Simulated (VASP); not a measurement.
# SiHBr: screened Coulomb integrals of an active space by constrained RPA

SiHBr, molecule in box, 3 atoms in the cell. PBE, constrained RPA for the effective Coulomb interaction; PAW potentials Si_GW, Br_GW, H_GW (PBE set).

Room added around the molecule (Å): 8; Target states: HOMO-1 to LUMO+1; Empty bands asked for: 267; Cutoff of the response function (eV): 80.

## Input

INCAR.step1:
```
ENCUT = 420
PREC = Accurate
ISMEAR = -1
SIGMA = 0.02
LASPH = True
EDIFF = 1E-7
GGA = PE
ALGO = Normal
NELM = 150
LWAVE = True
LCHARG = False
```

INCAR.step2, as INCAR.step1 but for:
```
- NELM = 150
+ NELM = 40
+ NELMIN = 12
+ NBANDS = 273
+ LOPTICS = True
```

INCAR.step3:
```
SYSTEM = SiHBr
ALGO = CRPA
ENCUT = 420
ENCUTGW = 80
GGA = PE
ISMEAR = -1
LASPH = .TRUE.
LCHARG = .FALSE.
LOCALIZED_BASIS = BLOCH
LWAVE = .FALSE.
NBANDS = 276
NCRPA_BANDS = 5 6 7 8
NTARGET_STATES = 5 6 7 8
PREC = Accurate
PRECFOCK = Fast
SIGMA = 0.02
```

KPOINTS:
```
k-points
0
Gamma
  1 1 1
```

POSCAR:
```
SiHBr
1.0
   10.0700000000      0.0000000000      0.0000000000
    0.0000000000      9.5100000000      0.0000000000
    0.0000000000      0.0000000000      9.2800000000
Si Br H
1 1 1
Direct
    0.4074875800      0.5794006300      0.4528556000
    0.6026812300      0.5667402700      0.5689655200
    0.3973187700      0.4205993700      0.4310344800
```

Commands (each step's output is kept before the next begins):
```
cat potpaw_PBE.64/Si_GW/POTCAR potpaw_PBE.64/Br_GW/POTCAR potpaw_PBE.64/H_GW/POTCAR > POTCAR
cp INCAR.step1 INCAR
mpirun -np 4 vasp_std > vasp.out
cp INCAR.step2 INCAR
mpirun -np 4 vasp_std > vasp.out
cp INCAR.step3 INCAR
mpirun -np 4 vasp_std > vasp.out
```

## Result

- Screened Coulomb integral, mean over all pairs of target states (eV): 6.43
- Bare Coulomb integral, mean over all pairs (eV): 7.70
- Screened exchange between different states, mean (eV): 0.37
- Bare exchange between different states, mean (eV): 0.65

Target levels:

| Band | Energy (eV) | Occupation |
|---|---|---|
| 5 | -7.23 | 1.00 |
| 6 | -5.41 | 1.00 |
| 7 | -3.40 | 0.00 |
| 8 | -0.85 | 0.00 |

Screened density-density integrals (eV):

| Band | 5 | 6 | 7 | 8 |
|---|---|---|---|---|
| 5 | 7.82 | 6.51 | 6.17 | 5.94 |
| 6 | 6.51 | 7.18 | 6.59 | 6.12 |
| 7 | 6.17 | 6.59 | 7.21 | 6.01 |
| 8 | 5.94 | 6.12 | 6.01 | 6.03 |

Screened exchange integrals (eV):

| Band | 5 | 6 | 7 | 8 |
|---|---|---|---|---|
| 5 | 7.82 | 0.67 | 0.20 | 0.32 |
| 6 | 0.67 | 7.18 | 0.42 | 0.40 |
| 7 | 0.20 | 0.42 | 7.21 | 0.25 |
| 8 | 0.32 | 0.40 | 0.25 | 6.03 |

Bare density-density integrals (eV):

| Band | 5 | 6 | 7 | 8 |
|---|---|---|---|---|
| 5 | 10.32 | 7.66 | 7.00 | 6.90 |
| 6 | 7.66 | 8.76 | 7.98 | 7.26 |
| 7 | 7.00 | 7.98 | 9.08 | 7.21 |
| 8 | 6.90 | 7.26 | 7.21 | 7.09 |

VASP 6.6.1 took 48 s on 4 cores (Intel Xeon Platinum 8488C (Sapphire Rapids)), a shared host.
